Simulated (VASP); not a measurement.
# A VASP study of NiO (PBEsol + U): structure first, properties next

Aim: relax NiO, then compute properties on the relaxed cell. The steps: magnetic order: ferromagnetic, magnetic order: antiferromagnetic, q = (0, 0, 1/2), magnetic order: antiferromagnetic, q = (1/2, 1/2, 0), the orders side by side, relaxing cell and atoms (PBEsol + U), second relaxation, single point with fields (PBEsol + U), bands along the symmetry lines (PBEsol + U), total and projected DOS (PBEsol + U), vibrations at Γ (PBEsol + U), optical spectrum (PBEsol + U) and core-level energies (PBEsol + U). The start is a cell from a database of measured crystal structures.

Program: VASP 6.6.1. Level of theory: PBEsol, DFT+U (Ni d 5 eV), spin-polarised from a ferromagnetic start (one magnetic atom a cell); plane waves and PAW (Ni, O), in the first sound run; inputs show where later runs differ. Results are calculated unless marked as measured.

**1. The starting structure**

Symmetry: Fm-3m, No. 225, cubic system. The conventional cell has a = 4.172 Å, b = 4.172 Å, c = 4.172 Å, α = 90.00°, β = 90.00°, γ = 90.00°. Nearest to Ni lie 6 O at 2.09 Å. O has 6 Ni at 2.09 Å nearest. Farther neighbours and most contacts between anions are not listed.

Coordinates:

```cif
data_structure
_symmetry_space_group_name_H-M 'P 1'
_symmetry_Int_Tables_number 1
_cell_length_a 2.9499
_cell_length_b 2.9499
_cell_length_c 2.9499
_cell_angle_alpha 60.000
_cell_angle_beta 60.000
_cell_angle_gamma 60.000
_cell_volume 18.15
loop_
_atom_site_label
_atom_site_type_symbol
_atom_site_fract_x
_atom_site_fract_y
_atom_site_fract_z
_atom_site_occupancy
Ni1 Ni 0.00000 0.00000 0.00000 1
O2 O 0.50000 0.50000 0.50000 1
```

**2. Magnetic order: ferromagnetic**

The properties of a magnet depend on its order, so a few collinear patterns are compared first on the cell as listed, beginning with all moments parallel. PBEsol restores the gradient expansion of exchange and is tuned for the cells of solids. A Hubbard U penalises fractional filling of the localised shell, which semilocal functionals favour.

The input, INCAR:

```
SYSTEM = NiO
PREC = Accurate
ENCUT = 520
EDIFF = 1E-06
NELM = 100
ISMEAR = 0
SIGMA = 0.05
LREAL = .FALSE.
ALGO = Normal
GGA = PS
NBANDS = 16
ISPIN = 2
MAGMOM = 1 0
LDAU = .TRUE.
LDAUTYPE = 2
LDAUL = 2 -1
LDAUU = 5 0
LDAUJ = 0 0
LDAUPRINT = 1
LASPH = .TRUE.
LMAXMIX = 4
LORBIT = 11
LWAVE = .FALSE.
LCHARG = .FALSE.
KPAR = 4
ISIF = 2
```

The input, POSCAR:

```
NiO
1.0
    0.0000000000      2.0859016414      2.0859016414
    2.0859016414      0.0000000000      2.0859016414
    2.0859016414      2.0859016414      0.0000000000
Ni O
1 1
Direct
    0.0000000000      0.0000000000      0.0000000000
    0.5000000000      0.5000000000      0.5000000000
```

The input, KPOINTS:

```
Automatic mesh
0
Gamma
9 9 9
0 0 0
```

Potentials, in the order of the species: Ni and O (PBE family, release 64).

On the command line:

```bash
> mpirun -np 4 vasp_std
```

Log:

```text
[banner, memory and clock lines left out]
running    4 mpi-ranks, on    1 nodes
 distrk:  each k-point on    1 cores,    4 groups
 distr:  one band on    1 cores,    1 groups

 POSCAR found type information on POSCAR NiO
 POSCAR found :  2 types and       2 ions
|                                                                             |
|               ----> ADVICE to this user running VASP <----                  |
|                                                                             |
|     You enforced a specific xc type in the INCAR file but a different       |
|     [... a line on the potential file left out ...]
|     I HOPE YOU KNOW WHAT YOU ARE DOING!                                     |
|                                                                             |

 LDA part: xc-table for (Slater+PW92), standard interpolation
 POSCAR, INCAR and KPOINTS ok, starting setup
 FFT: planning ... GRIDC
 FFT: planning ... GRID_SOFT
 FFT: planning ... GRID
 WAVECAR not read
 entering main loop
       N       E                     dE             d eps       ncg     rms          rms(c)
DAV:   1     0.803760458841E+02    0.80376E+02   -0.75547E+03  2328   0.127E+03
DAV:   2    -0.641842170689E+01   -0.86794E+02   -0.76026E+02  2432   0.251E+02
DAV:   3    -0.107870794703E+02   -0.43687E+01   -0.42859E+01  2680   0.604E+01
DAV:   4    -0.108215378272E+02   -0.34458E-01   -0.34446E-01  2744   0.524E+00
DAV:   5    -0.108221269783E+02   -0.58915E-03   -0.58915E-03  2680   0.677E-01    0.165E+01
DAV:   6    -0.109202261585E+02   -0.98099E-01   -0.13334E+01  2640   0.740E+01    0.181E+01
DAV:   7    -0.109404966503E+02   -0.20270E-01   -0.12081E+00  2544   0.291E+01    0.896E+00
DAV:   8    -0.110927431314E+02   -0.15225E+00   -0.19268E-01  2760   0.446E+00    0.542E+00
DAV:   9    -0.111559907702E+02   -0.63248E-01   -0.41565E-02  2832   0.692E+00    0.421E-01
DAV:  10    -0.111605365675E+02   -0.45458E-02   -0.20160E-02  2936   0.186E+00    0.329E-01
DAV:  11    -0.111604537852E+02    0.82782E-04   -0.18458E-03  2896   0.973E-01    0.108E-01
DAV:  12    -0.111606449946E+02   -0.19121E-03   -0.16697E-04  2552   0.327E-01    0.447E-02
DAV:  13    -0.111606856724E+02   -0.40678E-04   -0.53434E-05  3296   0.152E-01    0.157E-02
DAV:  14    -0.111606895005E+02   -0.38281E-05   -0.14675E-05  3184   0.482E-02    0.431E-03
DAV:  15    -0.111606895696E+02   -0.69155E-07   -0.68152E-07  1584   0.116E-02
   1 F= -.11160690E+02 E0= -.11160690E+02  d E =-.726806E-16  mag=     2.0000
```

It took 4.4 s on 4 MPI ranks of Intel Xeon 6975P-C (Granite Rapids), shared host; peak memory 0.58 GiB.

The logs omit lines about the potential files and the build; timing stands in the text.

OUTCAR, selected parts (step 2):

```text
ion  position               nearest neighbor table
   1  0.000  0.000  0.000-   2 2.09   2 2.09   2 2.09   2 2.09   2 2.09   2 2.09
   2  0.500  0.500  0.500-   1 2.09   1 2.09   1 2.09   1 2.09   1 2.09   1 2.09

  LATTYP: Found a face centered cubic cell.
 ALAT       =     4.1718032828

 Subroutine GETGRP returns: Found 48 space group operations
 (whereof 48 operations were pure point group operations)

The static configuration has the point symmetry O_h .

 Found     35 irreducible k-points:

   k-points           NKPTS =     35   k-points in BZ     NKDIM =     35   number of bands    NBANDS=     16

   dimension x,y,z NGX =    24 NGY =   24 NGZ =   24
   dimension x,y,z NGXF=    48 NGYF=   48 NGZF=   48

   ENCUT  =  520.0 eV  38.22 Ry    6.18 a.u.   5.48  5.48  5.48*2*pi/ulx,y,z

   NELECT =      16.0000    total number of electrons

 k-points in reciprocal lattice and weights: Automatic mesh
   0.00000000  0.00000000  0.00000000       0.001
   0.11111111  0.00000000  0.00000000       0.011
   0.22222222  0.00000000  0.00000000       0.011
   0.33333333  0.00000000  0.00000000       0.011
   0.44444444  0.00000000  0.00000000       0.011
   0.11111111  0.11111111  0.00000000       0.008
   0.22222222  0.11111111  0.00000000       0.033
   0.33333333  0.11111111  0.00000000       0.033
   0.44444444  0.11111111  0.00000000       0.033
[...]
-0.33333333  0.44444444  0.11111111       0.033
  -0.33333333  0.44444444  0.22222222       0.033

atom =   1  type =  1  l = 2

 onsite density matrix

spin component  1

  0.9798  0.0000 -0.0000 -0.0000 -0.0000
  0.0000  0.9798 -0.0000  0.0000  0.0000
 -0.0000 -0.0000  1.0324 -0.0000 -0.0000
 -0.0000  0.0000 -0.0000  0.9798  0.0000
 -0.0000  0.0000 -0.0000  0.0000  1.0324

spin component  2

  0.9774  0.0000 -0.0000 -0.0000  0.0000
  0.0000  0.9774 -0.0000  0.0000  0.0000
 -0.0000 -0.0000  0.1621 -0.0000 -0.0000
 -0.0000  0.0000 -0.0000  0.9774 -0.0000
  0.0000  0.0000 -0.0000 -0.0000  0.1621

 occupancies and eigenvectors

  o =  0.1621  v =  0.0000  0.0000  0.0000  0.0000  0.0000  0.0000 -0.0000 -0.0315 -0.0000 -0.9995      0.0000  0.0000  0.0000  0.0000  0.0000  0.0000  0.0000  0.0000  0.0000  0.0000
  o =  0.1621  v =  0.0000  0.0000  0.0000  0.0000  0.0000  0.0000 -0.0000 -0.9995 -0.0000  0.0315      0.0000  0.0000  0.0000  0.0000  0.0000  0.0000  0.0000  0.0000  0.0000  0.0000
  o =  0.9774  v =  0.0000  0.0000  0.0000  0.0000  0.0000  0.0000  0.5765 -0.0000  0.8171 -0.0000      0.0000  0.0000  0.0000  0.0000  0.0000  0.0000  0.0000  0.0000  0.0000  0.0000
  o =  0.9774  v =  0.0000  0.0000  0.0000  0.0000  0.0000  0.0000 -0.8171  0.0000  0.5765 -0.0000      0.0000  0.0000  0.0000  0.0000  0.0000  0.0000  0.0000  0.0000  0.0000  0.0000
  o =  0.9774  v =  0.0000  0.0000  0.0000  0.0000  0.0000  1.0000  0.0000  0.0000  0.0000  0.0000      0.0000  0.0000  0.0000  0.0000  0.0000  0.0000  0.0000  0.0000  0.0000  0.0000
  o =  0.9798  v =  0.0000  0.9386 -0.0000 -0.3451  0.0000  0.0000  0.0000  0.0000  0.0000  0.0000      0.0000  0.0000  0.0000  0.0000  0.0000  0.0000  0.0000  0.0000  0.0000  0.0000
  o =  0.9798  v =  0.0000  0.3451 -0.0000  0.9386  0.0000  0.0000  0.0000  0.0000  0.0000  0.0000      0.0000  0.0000  0.0000  0.0000  0.0000  0.0000  0.0000  0.0000  0.0000  0.0000
  o =  0.9798  v =  1.0000  0.0000  0.0000  0.0000  0.0000  0.0000  0.0000  0.0000  0.0000  0.0000      0.0000  0.0000  0.0000  0.0000  0.0000  0.0000  0.0000  0.0000  0.0000  0.0000
  o =  1.0324  v =  0.0000 -0.0000 -1.0000  0.0000  0.0091  0.0000  0.0000  0.0000  0.0000  0.0000      0.0000  0.0000  0.0000  0.0000  0.0000  0.0000  0.0000  0.0000  0.0000  0.0000
  o =  1.0324  v =  0.0000 -0.0000  0.0091 -0.0000  1.0000  0.0000  0.0000  0.0000  0.0000  0.0000      0.0000  0.0000  0.0000  0.0000  0.0000  0.0000  0.0000  0.0000  0.0000  0.0000

 average (electrostatic) potential at core
       1 -84.1163       2 -67.5790

 E-fermi :   7.1360

 spin component 1
 k-point     1 :       0.0000    0.0000    0.0000
  band No.  band energies     occupation
    ...
      5       2.3764      1.00000
      6       2.3764      1.00000
      7       5.1508      1.00000
      8       5.1508      1.00000
      9       5.1508      1.00000
     10       9.3513      0.00000
     11      24.9297      0.00000
     12      24.9298      0.00000
     13      24.9298      0.00000
     14      25.4635      0.00000
    ...

 k-point     2 :       0.1111    0.0000    0.0000
  band No.  band energies     occupation
    ...
      5       2.4109      1.00000
      6       2.4110      1.00000
      7       4.5366      1.00000
      8       5.4241      1.00000
      9       5.4241      1.00000
     10      10.2202      0.00000
     11      22.2916      0.00000
     12      24.8054      0.00000
     13      24.8054      0.00000
     14      27.4649      0.00000
    ...

 k-point     3 :       0.2222    0.0000    0.0000
  band No.  band energies     occupation
    ...
      5       2.5639      1.00000
      6       2.5639      1.00000
      7       3.9596      1.00000
      8       6.0005      1.00000
      9       6.0005      1.00000
     10      11.7584      0.00000
     11      19.8736      0.00000
     12      23.8183      0.00000
     13      23.8183      0.00000
     14      27.7185      0.00000
    ...

 k-point     4 :       0.3333    0.0000    0.0000
  band No.  band energies     occupation
    ...
      5       2.7737      1.00000
      6       2.7738      1.00000
      7       3.9471      1.00000
      8       6.5459      1.00000
      9       6.5460      1.00000
     10      12.9101      0.00000
     11      18.3242      0.00000
     12      22.4965      0.00000
     13      22.4965      0.00000
     14      27.6503      0.00000
    ...

 k-point     5 :       0.4444    0.0000    0.0000
  band No.  band energies     occupation
    ...
      5       2.9197      1.00000
      6       2.9197      1.00000
      7       4.0695      1.00000
      8       6.8663      1.00000
      9       6.8664      1.00000
     10      13.2683      0.00000
     11      17.8206      0.00000
     12      21.7018      0.00000
     13      21.7019      0.00000
     14      27.7589      0.00000
    ...

 k-point     6 :       0.1111    0.1111    0.0000
  band No.  band energies     occupation
    ...
      5       2.3389      1.00000
      6       2.3389      1.00000
      7       4.8888      1.00000
      8       5.1699      1.00000
      9       5.1699      1.00000
     10      10.5332      0.00000
     11      22.3172      0.00000
     12      24.4162      0.00000
     13      24.4162      0.00000
     14      25.6749      0.00000
    ...

  Total       -0.6223877     -0.6223877     -0.6223877      0.0000000      0.0000000     -0.0000000
  in kB      -54.9363919    -54.9363919    -54.9363919      0.0000000      0.0000000     -0.0000000
  external PRESSURE =     -54.9363919 kB  Pullay stress =       0.0000000 kB

  energy-cutoff  :      520.00
  volume of cell :       18.15
      direct lattice vectors                 reciprocal lattice vectors
     0.000000000  2.085901641  2.085901641    -0.239704495  0.239704495  0.239704495
     2.085901641  0.000000000  2.085901641     0.239704495 -0.239704495  0.239704495
     2.085901641  2.085901641  0.000000000     0.239704495  0.239704495 -0.239704495

 POSITION                                       TOTAL-FORCE (eV/Angst)
 -----------------------------------------------------------------------------------
      0.00000      0.00000      0.00000         0.000000      0.000000      0.000000
      2.08590      2.08590      2.08590        -0.000000     -0.000000     -0.000000
 -----------------------------------------------------------------------------------
    total drift:                                0.000000     -0.000000     -0.000000

  FREE ENERGIE OF THE ION-ELECTRON SYSTEM (eV)
  ---------------------------------------------------
  free  energy   TOTEN  =       -11.1606895696 eV

  energy  without entropy=      -11.1606895696  energy(sigma->0) =      -11.16068957

 total charge
# of ion       s       p       d       tot
------------------------------------------
    1        0.348   0.432   8.233   9.013
    2        1.542   3.454   0.000   4.996
--------------------------------------------------
tot          1.891   3.885   8.233  14.009

 magnetization (x)
# of ion       s       p       d       tot
------------------------------------------
    1        0.011   0.014   1.746   1.771
    2        0.021   0.191   0.000   0.213
--------------------------------------------------
tot          0.032   0.205   1.746   1.983

[... 6 further parts left out ...]
```

The gap is read on the k-mesh alone, so it is an upper bound where the band edges lie off the mesh. Direct gaps are counted within one spin. The valence top and the conduction bottom belong to opposite spins. The PAW data sets were made with PBE, which is usual practice but a small mismatch for other functionals. At this level the cell is under a tension of 5.5 GPa, so at these settings it is away from equilibrium.

Numbers from this step:

| Quantity | Value |
| --- | --- |
| SCF cycles | 15 |
| electrons | 16 |
| bands | 16 |
| irreducible k-points | 35 |
| symmetry operations | 48 |
| free energy (TOTEN) | -11.16 eV |
| Fermi energy | 7.136 eV |
| pressure | -5.494 GPa |
| moment of the cell, from the last line of the log | 2 μB |
| metallic | no |
| valence top at k | 0.4444, 0, 0 |
| conduction bottom at k | 0, 0, 0 |
| least direct gap on the k-mesh, within one spin | 2.943 eV |
| gap on the k-mesh | 1.696 eV |

Spin moment in the PAW sphere by atom:

```tsv
atom	spin moment in the PAW sphere (μB)
Ni1	1.77
O2	0.21
```

The run ends ferromagnetic with a largest moment of 1.77 μB, and the mesh shows a gap of 1.70 eV.

(Part 1 of 10 ends here.)

[Lines on the potential files, build, host, timing and source positions are cut from VASP's logs without a mark.]

[Logs are printed without paths, hosts, clocks, repeated set-up lines and the standing remarks that a program may print on its own settings, such as how far it seeks lower states.]

[Hosts, paths, dates, database ids (printed as entryN), source tags and the programs' standing remarks are cut or masked in the printed files.]

[A measured line is paired with the nearest computed mode of its activity, which favours agreement.]

[In band tables of VASP the shares of atoms and orbitals are scaled to a sum of 1 inside the atoms' spheres.]
